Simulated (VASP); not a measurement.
# H4C in VASP: a series of runs, part 2 of 2

VASP 6.6.1. Earlier steps stand in the parts before.

## Step 3: Single point, LDA

Input file INCAR:

```
PREC     = Accurate       # precision mode
ENCUT    = 520            # plane-wave cutoff, eV
EDIFF    = 1E-6           # SCF threshold, eV
ISMEAR   = -1             # smearing method
SIGMA    = 0.05           # smearing width, eV
LREAL    = Auto         
LASPH    = T              # aspherical terms in the spheres
NELM     = 100            # most SCF steps
ALGO     = Normal         # electronic algorithm
ISIF     = 2              # what is computed and relaxed
LWAVE    = F              # write WAVECAR
LCHARG   = T              # write CHGCAR
GGA      = CA             # functional
LELF     = T              # ELF
LVHAR    = T            
NBANDS   = 58             # bands
```

Input file KPOINTS:

```
Automatic mesh
0
Gamma
  1 1 1
```

Input file POSCAR:

```
H4C
1.0
    8.2150030000      0.0000000000      0.0000000000
    0.0000000000      8.2150030000      0.0000000000
    0.0000000000      0.0000000000      8.2150030000
C H
8 32
Direct
    0.3144977549      0.1143517537      0.3340716978
    0.7890076242      0.6745706605      0.5049298217
    0.3674131342      0.8576746716      0.8753009585
   -0.0702495179      0.7547897426      0.1271210735
    0.4245524926      0.4881434614      0.6932438126
   -0.0358003521      0.3258185055      0.1499329945
    0.6783442441      0.1390991580      0.7952644692
    0.1249908247      0.8241019510      0.5830430007
    0.4350089708      0.0454777679      0.3919779457
    0.2401703323      0.2062811176      0.4012293118
    0.2180644365      0.0353986481      0.2818866895
    0.3602798441      0.1871088787      0.2229700951
    0.6833959768      0.6083990475      0.5171757089
    0.8938402092      0.5872913254      0.4817283694
    0.7840289285      0.7446497585      0.6318926481
    0.8311987226      0.7608639948      0.4157758676
    0.3785999835      0.9545096940      0.9822637922
    0.4749602648      0.8014847956      0.8719412519
    0.3172123005      0.9163356362      0.7646497512
    0.2672792694      0.7678755565      0.8982102624
   -0.0423493455      0.6387337899      0.1799147243
   -0.1907120423      0.8212169856      0.1764211163
   -0.1413511352      0.7065974291      0.0279732095
    0.0121485044      0.7990137070      0.0568106914
    0.3153742001      0.5352402184      0.6350697620
    0.3884599920      0.3905050309      0.7743028213
    0.4682895429      0.5635786134      0.7934994059
    0.5286303608      0.4657332444      0.6116491984
   -0.0926962534      0.3424587916      0.0259281707
   -0.1212537597      0.3152281259      0.2462932759
    0.0740109285      0.3974070369      0.2139378403
    0.0278636539      0.2144004086      0.1233109714
    0.6237246657      0.2303224965      0.8805839754
    0.6200606378      0.1318441393      0.6821665190
    0.6938524551      0.0185879421      0.8472181933
    0.8054287990      0.1820814916      0.7841628299
    0.1186365970      0.7228603568      0.5013875223
    0.2366036872      0.8747410074      0.5376017513
    0.1397078005      0.7388067905      0.6924525773
    0.0306512365      0.9203648495      0.6148871765
```

Potentials or basis: VASP PAW LDA potentials, release 64 (C, H).

Run with:

```
$ cat potpaw_LDA.64/C/POTCAR potpaw_LDA.64/H/POTCAR > POTCAR
$ mpirun -np 1 vasp_gam > vasp.out
```

OUTCAR:

```text
PREC = Accurate
   ENCUT = 520
   EDIFF = 1E-6
   ISMEAR = -1
   LREAL = Auto
   LASPH = T
   NELM = 100
   ISIF = 2
   GGA = CA

 ion  position               nearest neighbor table
   1  0.314  0.114  0.334-  11 1.11  10 1.12  12 1.15   9 1.24
   2  0.789  0.675  0.505-  13 1.03  16 1.08  14 1.14  15 1.19
   3  0.367  0.858  0.875-  18 1.00  19 1.11  20 1.12  17 1.19
   4  0.930  0.755  0.127-  24 0.96  21 1.07  23 1.08  22 1.20
   5  0.425  0.488  0.693-  26 1.08  25 1.09  27 1.09  28 1.10
   6  0.964  0.326  0.150-  30 1.06  32 1.08  29 1.13  31 1.20
   7  0.678  0.139  0.795-  34 1.05  35 1.09  36 1.11  33 1.12
   8  0.125  0.824  0.583-  37 1.07  38 1.07  40 1.14  39 1.15
   9  0.435  0.045  0.392-   1 1.24
  10  0.240  0.206  0.401-   1 1.12
  11  0.218  0.035  0.282-   1 1.11
  12  0.360  0.187  0.223-   1 1.15
  13  0.683  0.608  0.517-   2 1.03
  14  0.894  0.587  0.482-   2 1.14
[... 24 lines left out ...]
  39  0.140  0.739  0.692-   8 1.15
  40  0.031  0.920  0.615-   8 1.14

  LATTYP: Found a simple cubic cell.
 ALAT       =     8.2150030000

  Lattice vectors:

 A1 = (   8.2150030000,   0.0000000000,   0.0000000000)
 A2 = (   0.0000000000,   8.2150030000,   0.0000000000)
 A3 = (   0.0000000000,   0.0000000000,   8.2150030000)

Analysis of symmetry for initial positions (statically):
=====================================================================
 Subroutine PRICEL returns:
 Original cell was already a primitive cell.

 Routine SETGRP: Setting up the symmetry group for a
 simple cubic supercell.

 Subroutine GETGRP returns: Found  1 space group operations
 (whereof  1 operations were pure point group operations)
 out of a pool of 48 trial point group operations.

The static configuration has the point symmetry C_1 .

Analysis of symmetry for dynamics (positions and initial velocities):
=====================================================================
[... 186 lines left out ...]
   LORBIT       =      0    0 simple, 1 ext, 2 COOP (PROOUT), +10 PAW based schemes
   GGA     = CA    functional components
   LHFCALC =     F    Hartree Fock is set to
   AEXX    =    0.0000 exact exchange contribution
   IVDW    =     0    specifies the selected vdW correction
   LEPSILON=     F    determine dielectric tensor
   LRPA    =     F    only Hartree local field effects (RPA)
 non-spin polarized calculation
  energy-cutoff  :      520.00
  volume of cell :      554.40
 maximum number of plane-waves:      7470
 NGX is ok and might be reduce to    64
   NGX = 31   NGY = 31   NGZ = 31

 number of electron      63.9999996 magnetization

 Free energy of the ion-electron system (eV)
  ---------------------------------------------------
  ext. energy  EPLUGINS =         0.00000000
  ---------------------------------------------------
  free energy    TOTEN  =      -194.49194063 eV

  energy without entropy =     -194.49194063  energy(sigma->0) =     -194.49194063

 E-fermi :  -4.2638     XC(G=0):  -5.5284

 val. band max:       -5.5158437409   @ k =   0.0000   0.0000   0.0000
 cond. band min:      -0.0972758205   @ k =   0.0000   0.0000   0.0000
 fundamental gap:      5.4185679204
 Fermi energy:        -4.2637980145

 k-point     1 :       0.0000    0.0000    0.0000
  band No.  band energies     occupation
      1     -15.6405      2.00000
      2     -15.4521      2.00000
      3     -15.1946      2.00000
      4     -15.1341      2.00000
      5     -15.0678      2.00000
      6     -14.9338      2.00000
[... 36 lines left out ...]
     43       3.0191      0.00000
     44       3.1606      0.00000
 [bands above 44 left out]

------------------------ aborting loop because EDIFF is reached ----------------------------------------

  FORCE on cell =-STRESS in cart. coord.  units (eV):
  Direction    XX          YY          ZZ          XY          YZ          ZX
  --------------------------------------------------------------------------------------
  -------------------------------------------------------------------------------------
  Total        0.9973397      1.8137955     -0.7012278      6.3276649     -4.4591441     -1.0708603
  in kB        2.8822423      5.2417429     -2.0264997     18.2865120    -12.8866168     -3.0947118
  external PRESSURE =       2.0324952 kB  Pullay stress =       0.0000000 kB

 VOLUME and BASIS-vectors are now :
 -----------------------------------------------------------------------------
  energy-cutoff  :      520.00
  volume of cell :      554.40
      direct lattice vectors                 reciprocal lattice vectors
     8.215003000  0.000000000  0.000000000     0.121728501  0.000000000  0.000000000
     0.000000000  8.215003000  0.000000000     0.000000000  0.121728501  0.000000000
     0.000000000  0.000000000  8.215003000     0.000000000  0.000000000  0.121728501

 POSITION                                       TOTAL-FORCE (eV/Angst)
 -----------------------------------------------------------------------------------
      2.58360      0.93940      2.74440         1.581347      0.194736     -1.085551
      6.48170      5.54160      4.14800         3.203319      1.129096      2.542580
      3.01830      7.04580      7.19060        -4.459222      3.234327      2.031249
      7.63790      6.20060      1.04430        -7.454746     -1.867937      2.814785
      3.48770      4.01010      5.69500         0.436207      0.068684      0.881608
      7.92090      2.67660      1.23170         2.340481      0.648232     -0.190613
[... 32 lines left out ...]
      1.14770      6.06930      5.68850         0.298797      1.406747     -0.401153
      0.25180      7.56080      5.05130         0.452413     -1.209596     -0.989006
 -----------------------------------------------------------------------------------
    total drift:                               -0.003844      0.012435     -0.005071

  FREE ENERGIE OF THE ION-ELECTRON SYSTEM (eV)
  ---------------------------------------------------
  free  energy   TOTEN  =      -194.4919406338 eV

  energy  without entropy=     -194.4919406337  energy(sigma->0) =     -194.49194063
```

OSZICAR:

```text
N       E                     dE             d eps       ncg     rms          rms(c)
DAV:   1     0.312147153857E+03    0.31215E+03   -0.27431E+04   116   0.910E+02
DAV:   2    -0.166673297339E+03   -0.47882E+03   -0.45033E+03   150   0.199E+02
DAV:   3    -0.222476858325E+03   -0.55804E+02   -0.55423E+02   144   0.707E+01
[... 11 lines left out ...]
DAV:  15    -0.194491932589E+03   -0.47646E-04   -0.83251E-05   152   0.376E-02    0.133E-02
DAV:  16    -0.194491936406E+03   -0.38172E-05   -0.19525E-05   144   0.163E-02    0.892E-03
DAV:  17    -0.194491938540E+03   -0.21340E-05   -0.51673E-06   136   0.855E-03    0.441E-03
DAV:  18    -0.194491940077E+03   -0.15370E-05   -0.10930E-06   104   0.414E-03    0.189E-03
DAV:  19    -0.194491940634E+03   -0.55686E-06   -0.43582E-07   112   0.263E-03
   1 F= -.19449194E+03 E0= -.19449194E+03  d E =-.347371E-10
```

stdout:

```text
POSCAR found type information on POSCAR C H
 POSCAR found :  2 types and      40 ions
 scaLAPACK will be used
 LDA part: xc-table for (Slater(with rela. corr.)+CA(PZ))
 , standard interpolation
 POSCAR, INCAR and KPOINTS ok, starting setup
 FFT: planning ... GRIDC
 FFT: planning ... GRID_SOFT
 FFT: planning ... GRID
 WAVECAR not read
 entering main loop
```

It took 56 s on 1 thread of Intel Xeon Platinum 8259CL at 2.50GHz (Skylake/Cascade Lake), shared host; peak memory 0.41 GiB.

Results:

- Free energy: -194.4919 eV
- Pressure: 0.2 GPa
- Largest force: 8.184 eV/Å
- Band gap on the k mesh: 5.42 eV, direct

Forces on the atoms (eV/Å):
```
C    1.581  0.195 -1.086
C    3.203  1.129  2.543
C   -4.459  3.234  2.031
C   -7.455 -1.868  2.815
C    0.436  0.069  0.882
C    2.340  0.648 -0.191
C    1.563  0.962  2.007
C   -0.179 -0.710  2.023
H   -2.827  1.443 -0.774
H    0.886 -0.424  0.571
H    0.565 -0.477  0.232
H   -0.213 -0.738  1.020
H   -2.573 -1.037 -1.126
H   -0.613  0.260  1.228
H    0.945 -1.198 -1.680
H   -1.236  0.728 -0.832
H   -0.490 -1.404 -1.489
H    3.741 -1.909 -0.727
H    0.975  0.058  0.207
H    0.582  0.295  0.510
H    0.447 -0.298  1.091
H    2.856 -0.368 -0.113
H   -0.766 -0.886 -1.183
H    4.980  3.549 -2.814
H   -0.041  0.382 -0.224
H   -0.098 -1.303 -0.473
H    0.083  1.069 -0.295
H   -0.411 -0.410  0.057
H    0.479  1.215  0.944
H   -1.103 -0.483  0.670
H   -1.812 -0.202 -1.866
H    0.136 -1.264  0.468
H   -0.179 -0.732 -0.375
H   -0.894  0.085 -1.583
H   -0.419 -0.406  0.429
H   -0.051  0.082 -0.452
H   -1.659 -0.250 -1.546
H    0.929  0.769  0.491
H    0.299  1.407 -0.401
H    0.452 -1.210 -0.989
```

Stress tensor (GPa, compression positive):
```
 0.29  1.83 -0.31
 1.83  0.52 -1.29
-0.31 -1.29 -0.20
```

Levels at points of the mesh, in eV from the valence-band top:
```csv
k point,band 28,band 29,band 30,band 31,band 32,band 33,band 34,band 35,band 36,band 37
"(0.00, 0.00, 0.00)",-0.91,-0.86,-0.70,-0.38,0.00,5.42,7.27,7.33,7.47,7.53
```

Expect the measured gap to be larger: semilocal functionals such as LDA lack the derivative discontinuity.

## Step 4: Single point, LDA

Input file INCAR:

```
SYSTEM = H4C
PREC = Accurate ; ENCUT = 520
EDIFF = 1E-6 ; ISMEAR = -1
SIGMA = 0.05 ; LREAL = Auto
LASPH = .TRUE. ; NELM = 100
ALGO = Normal ; ISIF = 2
LWAVE = .FALSE. ; LCHARG = .FALSE.
GGA = CA ; NBANDS = 58
```

Input file KPOINTS:

```
Automatic mesh
0
G
  1 1 1
  0 0 0
```

Input file POSCAR:

```
H4C
1.0
    8.2150030000      0.0000000000      0.0000000000
    0.0000000000      8.2150030000      0.0000000000
    0.0000000000      0.0000000000      8.2150030000
C H
8 32
Direct
    0.4077661323      0.0606207934      0.2429457421
    0.6783442441      0.6708457684      0.5606084380
    0.4031769678      0.8632011455      0.8477416259
   -0.1492513149      0.8222029864      0.0487644375
    0.3349603159      0.4806449858      0.7458670435
    0.0376506253      0.3360558724      0.1669141204
    0.6795006648      0.2183322392      0.8051123049
    0.0679488492      0.8742906119      0.4735482142
    0.5034203883     -0.0331953622      0.2113328504
    0.4146559654      0.1278270988      0.3514667006
    0.2720997180      0.0086183779      0.2421301611
    0.4409249759      0.1585757181      0.1544491219
    0.6371878379      0.6063053172      0.6973947545
    0.6406327545      0.6275591135      0.4461471286
    0.8182468101      0.6875712644      0.5966644200
    0.6207057989      0.7826290508      0.5600728326
    0.5145828918      0.9327081195      0.8859156838
    0.4116127529      0.7402675325      0.8288737083
    0.3253924557      0.9393788414      0.7719534612
    0.3245403562      0.8587945738      0.9724646479
   -0.0654899335      0.8457696242     -0.0713815929
   -0.1136213827      0.9106996066      0.1356055500
   -0.1019354466      0.7090198263      0.0982592459
   -0.2753985604      0.8343880094      0.0037492378
    0.2523431823      0.4069748970      0.8324160076
    0.4525743935      0.4956541099      0.7989163242
    0.2889347697      0.5996224225      0.7102249384
    0.3478270184      0.4263053830      0.6394032966
    0.0930857846      0.2256968135      0.1083140201
    0.0957638117      0.4270479268      0.0898599794
    0.0566037529      0.3271331733      0.3010589284
   -0.0839439742      0.3917710073      0.1146195564
    0.7149114857      0.3185147954      0.7334507364
    0.5873887082      0.1531101084      0.7048932301
    0.6266583226      0.2507972304      0.9007665609
    0.7818621612      0.1517224035      0.8140715226
    0.0519415513      0.9270842628      0.3554350497
    0.1880827067      0.8994640659      0.4995250763
    0.0027875827      0.7539741617      0.4905780314
   -0.0063785734      0.9724646479      0.5290077192
```

Potentials or basis: VASP PAW LDA potentials, release 64 (C, H).

Run with:

```
$ cat potpaw_LDA.64/C/POTCAR potpaw_LDA.64/H/POTCAR > POTCAR
$ mpirun -np 1 vasp_gam > vasp.out
```

OUTCAR:

```text
SYSTEM = H4C
   PREC = Accurate
   ENCUT = 520
   EDIFF = 1E-6
   ISMEAR = -1
   LREAL = Auto
   LASPH = .TRUE.
   NELM = 100
   ISIF = 2
   GGA = CA

 ion  position               nearest neighbor table
   1  0.408  0.061  0.243-  10 1.05  12 1.12   9 1.13  11 1.19
   2  0.678  0.671  0.561-  16 1.03  14 1.05  15 1.19  13 1.29
   3  0.403  0.863  0.848-  18 1.02  19 1.09  17 1.12  20 1.21
   4  0.851  0.822  0.049-  22 1.06  23 1.09  24 1.10  21 1.22
   5  0.335  0.481  0.746-  28 0.99  26 1.07  27 1.09  25 1.15
   6  0.038  0.336  0.167-  30 1.09  31 1.12  29 1.12  32 1.18
   7  0.680  0.218  0.805-  35 0.94  36 1.01  33 1.05  34 1.24
   8  0.068  0.874  0.474-  38 1.03  37 1.07  40 1.11  39 1.13
   9  0.503  0.967  0.211-   1 1.13
  10  0.415  0.128  0.351-   1 1.05
  11  0.272  0.009  0.242-   1 1.19
  12  0.441  0.159  0.154-   1 1.12
  13  0.637  0.606  0.697-   2 1.29
  14  0.641  0.628  0.446-   2 1.05
[... 24 lines left out ...]
  39  0.003  0.754  0.491-   8 1.13
  40  0.994  0.972  0.529-   8 1.11

  LATTYP: Found a simple cubic cell.
 ALAT       =     8.2150030000

  Lattice vectors:

[... 237 lines left out ...]

 k-point     1 :       0.0000    0.0000    0.0000
  band No.  band energies     occupation
      1     -15.6338      2.00000
      2     -15.4431      2.00000
      3     -15.4015      2.00000
      4     -15.0824      2.00000
      5     -14.9827      2.00000
      6     -14.9532      2.00000
[... 36 lines left out ...]
     43       3.0158      0.00000
     44       3.0865      0.00000
 [bands above 44 left out]

------------------------ aborting loop because EDIFF is reached ----------------------------------------

  FORCE on cell =-STRESS in cart. coord.  units (eV):
  Direction    XX          YY          ZZ          XY          YZ          ZX
  --------------------------------------------------------------------------------------
  -------------------------------------------------------------------------------------
  Total       -3.2108773      7.1355344      1.6864405     -3.8866606      9.1771913     -0.9595251
  in kB       -9.2792124     20.6211986      4.8736960    -11.2321792     26.5214454     -2.7729609
  external PRESSURE =       5.4052274 kB  Pullay stress =       0.0000000 kB

 VOLUME and BASIS-vectors are now :
 -----------------------------------------------------------------------------
  energy-cutoff  :      520.00
  volume of cell :      554.40
      direct lattice vectors                 reciprocal lattice vectors
     8.215003000  0.000000000  0.000000000     0.121728501  0.000000000  0.000000000
     0.000000000  8.215003000  0.000000000     0.000000000  0.121728501  0.000000000
     0.000000000  0.000000000  8.215003000     0.000000000  0.000000000  0.121728501

 POSITION                                       TOTAL-FORCE (eV/Angst)
 -----------------------------------------------------------------------------------
      3.34980      0.49800      1.99580        -1.153267     -1.023873     -2.091259
      5.57260      5.51100      4.60540         2.562745     -1.594058      5.549170
      3.31210      7.09120      6.96420        -1.401248      3.195936      4.234051
      6.98890      6.75440      0.40060         1.765117      0.154426     -3.355480
      2.75170      3.94850      6.12730        -1.999210      0.975715      4.041092
      0.30930      2.76070      1.37120        -0.913328      0.325035     -1.672688
[... 32 lines left out ...]
      0.02290      6.19390      4.03010         1.077423      0.880925     -0.206683
      8.16260      7.98880      4.34580         0.031140     -0.399981      0.886509
 -----------------------------------------------------------------------------------
    total drift:                               -0.005190      0.004267     -0.000556

  FREE ENERGIE OF THE ION-ELECTRON SYSTEM (eV)
  ---------------------------------------------------
  free  energy   TOTEN  =      -194.1498924320 eV

  energy  without entropy=     -194.1498924319  energy(sigma->0) =     -194.14989243
```

stdout:

```text
POSCAR found type information on POSCAR C H
 POSCAR found :  2 types and      40 ions
 scaLAPACK will be used
 LDA part: xc-table for (Slater(with rela. corr.)+CA(PZ))
 , standard interpolation
 POSCAR, INCAR and KPOINTS ok, starting setup
 FFT: planning ... GRIDC
 FFT: planning ... GRID_SOFT
 FFT: planning ... GRID
 WAVECAR not read
 entering main loop
```

Run time: 47 s. Hardware: 1 thread of Intel Xeon Platinum 8259CL at 2.50GHz (Skylake/Cascade Lake), shared host; peak memory 0.38 GiB.

Results:

* Free energy: -194.1499 eV
* Pressure: 0.5 GPa
* Largest force: 9.606 eV/Å
* Band gap on the k mesh: 5.90 eV, direct

Forces on the atoms (eV/Å):
```
C   -1.153 -1.024 -2.091
C    2.563 -1.594  5.549
C   -1.401  3.196  4.234
C    1.765  0.154 -3.355
C   -1.999  0.976  4.041
C   -0.913  0.325 -1.673
C   -1.096 -2.321 -9.257
C   -3.432  0.413 -0.047
H   -0.755  0.326  0.971
H    0.677  0.256  2.006
H    2.215  0.839 -0.621
H   -0.972 -0.373 -0.278
H    0.334  0.925 -3.548
H    0.092 -1.767 -1.176
H   -2.152 -0.215 -1.394
H   -0.856  2.655  0.576
H   -0.400 -0.615 -0.538
H    0.687 -2.336 -1.197
H    0.039 -0.210 -0.661
H    1.175  0.317 -1.723
H   -1.365 -0.300  2.045
H    0.025  1.296  0.809
H   -0.578 -0.740 -0.018
H    0.135 -0.425  0.524
H    0.735  0.982 -0.987
H    0.929  0.054  0.570
H   -0.498  0.328  0.443
H    0.595 -2.766 -4.147
H   -1.153  0.066  0.214
H    1.614  0.852  0.864
H   -0.157  0.751 -0.731
H    0.647 -2.013  1.295
H    0.430  1.785 -0.692
H    1.581  0.923  2.300
H   -3.839  2.070  6.953
H    2.926 -2.439  0.730
H   -0.091 -0.486 -1.691
H    2.537 -0.346  1.021
H    1.077  0.881 -0.207
H    0.031 -0.400  0.887
```

Levels at points of the mesh, in eV from the valence-band top:
| k point | band 30 | band 31 | band 32 | band 33 | band 34 | band 35 |
| --- | --- | --- | --- | --- | --- | --- |
| (0.00, 0.00, 0.00) | -0.27 | -0.09 | 0.00 | 5.90 | 7.71 | 7.80 |

A hybrid or GW would open this gap; LDA tends to underestimate it.
